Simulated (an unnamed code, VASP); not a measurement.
## LiZn12 (a cell with a defect): VASP beside the unnamed code

```
Zn Li
1.0
     5.32000    0.00000    0.00000
    -3.99000    6.91088    0.00000
     0.00000    0.00000    4.93696
Zn Li
12 1
Direct
  0.88228 0.95465 0.89136
  0.13131 0.17532 0.27652
  0.96005 0.38284 0.99946
  0.22367 0.51442 0.49435
  0.09044 0.73281 0.17446
  0.25529 0.95162 0.57447
  0.50481 0.06357 0.08006
  0.76387 0.18722 0.57714
  0.37046 0.28966 0.78413
  0.86258 0.62336 0.71275
  0.46780 0.63285 0.98509
  0.67775 0.83997 0.40675
  0.62794 0.42919 0.29780
```

Alike in both runs: functional PBEsol; k mesh 2 × 2 × 2; occupations fermi-dirac, width 0.05 eV; no spin polarisation.

The unnamed code relaxed the structure, and its values are those at the end. VASP's run is a single point on that final structure, the one shown.

|  | VASP | unnamed code |
| --- | --- | --- |
| version | VASP 6.6.1 | unnamed code |
| potentials or method | VASP PAW PBE potentials, release 64 (Zn, Li_sv) | scalar-relativistic, plane waves, PAW |
| plane-wave cutoff (eV) | 520 | 420 |
| valence electrons in the cell | 147 | 147 |

|  | VASP | unnamed code | unnamed code less VASP |
| --- | --- | --- | --- |
| rms of the force components (eV/Å) | 0.029 | 0.029 | -0.0005 |

The functional is the same, so the differences come from potentials, cutoffs and numerics.

Caveats: the k mesh is coarse (spacing up to 0.68 Å⁻¹), so the values aren't converged; the PAW data sets were made with another functional, which shifts forces and pressure a little (VASP).

How long it took:

|  | VASP | unnamed code |
| --- | --- | --- |
| wall time | not given | 136 s |
| run on | 1 core | 1 thread |
| processor | AMD EPYC 7R13 (Zen 3) | Arm Neoverse V1 |
| launch command | `mpirun -np 1 vasp_std > vasp.out` | `dft run input.yaml --threads 1 --pin off --max-ram 3072MiB --backend cpu --events-out ev --progress --plain --runs-dir out` |

Each time is that of a single run on a host shared with other jobs, which can slow it. The unnamed code's time covers its whole relaxation, of 16 steps. The unnamed code was a development build. These times show the scale of the cost.
